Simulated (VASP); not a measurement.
VASP runs on Ni (fcc) share one base input (PBE GGA, plane waves, VASP's PBE PAW potentials (set 64)) and change the settings named in each case.

File POSCAR:
```
Ni
1
    0.0000000000     1.7414450000     1.7102100000
    1.7413430000     0.0000000000     1.7102100000
    1.7413430000     1.7414450000     0.0000000000
Ni
1
Direct
  0.0000000000   0.0000000000   0.0000000000
```

**INCAR**
```
! general
SYSTEM  = Ni
PREC    = Accurate
ENCUT   = 400
LREAL   = .FALSE.
LASPH   = .TRUE.

! electronic loop
EDIFF   = 1E-6
NELM    = 100
ALGO    = Normal
LMAXMIX = 4

! smearing
ISMEAR  = 1
SIGMA   = 0.1

! functional
GGA     = PE

! spin
ISPIN   = 2
MAGMOM  = 0.8

! ions
ISIF    = 2

! output
LWAVE   = .FALSE.
LCHARG  = .FALSE.
LORBIT  = 10
```

KPOINTS:
```
kpoints
0
Gamma
16 16 16
0 0 0
```

POTCAR, in this order: Ni (PBE.64 set). Program: vasp_std.

```tsv
change	E(σ→0) (eV/atom)	plane waves
base run	-5.4554	200
PREC = Low	-5.4563	200
PREC = Normal	-5.4554	200
PREC = Single	-5.4556	200
ADDGRID = .TRUE.	-5.4554	200
LASPH = .FALSE.	-5.4526	200
LREAL = Auto	-5.4557	200
```

Left out are runs that ran out of time, are held back, or changed the cell or the kind of run, fixed moments of cells without a moment, rows past the twelfth, gaps on odd meshes, pressures of charged cells and columns that move by less than the noise.

The compound is Ni in the fcc structure. The cell was not relaxed at this level, it is distorted from the ideal structure. The spin order is the one that the start imposed; others were not tried in this run.
